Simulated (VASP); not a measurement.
Here is a VASP 6.6.1 calculation.

INCAR

```
SYSTEM = TeAs
ALGO     = Normal         ! electronic algorithm
EDIFF    = 1E-6           ! SCF threshold, eV
ENCUT    = 520            ! plane-wave cutoff, eV
GGA      = PS             ! functional
ISIF     = 2              ! what is computed and relaxed
ISMEAR   = -1             ! smearing method
LASPH    = .True.         ! aspherical terms in the spheres
LCHARG   = .False.        ! write CHGCAR
LREAL    = .False.        ! projectors in reciprocal space
LWAVE    = .False.        ! write WAVECAR
NBANDS   = 12             ! bands
NELM     = 60             ! most SCF steps
PREC     = Accurate       ! precision mode
SIGMA    = 0.1            ! smearing width, eV
```

KPOINTS

```
k-points
0
Gamma
  9 9 9
  0 0 0
```

POSCAR

```
TeAs
1.0
    0.0000000000      3.1016750000      3.1016750000
    3.1016750000      0.0000000000      3.1016750000
    3.1016750000      3.1016750000      0.0000000000
Te As
1 1
Direct
    0.0000000000      0.0000000000      0.0000000000
    0.5000000000      0.5000000000      0.5000000000
```

Potentials or basis: VASP PAW PBE potentials, release 64 (Te, As).

Run with:

```sh
$ cat potpaw_PBE.64/Te/POTCAR potpaw_PBE.64/As/POTCAR > POTCAR
$ mpirun -np 1 vasp_std > vasp.out
```

Estimate the band gap on the k mesh.

none (metal or under the smearing width).

Predict the pressure.

-8.4 GPa.

Caveat: the PAW data sets were made with another functional, which shifts forces and pressure a little. The run has no spin-orbit coupling, so splittings on Te are missing.

Timing: the PBEsol single point behind this (2 atoms in its input) needed 15 s (wall time) on one MPI rank of AMD EPYC 9R45 (Zen 5). The host was shared, so the time is rough.
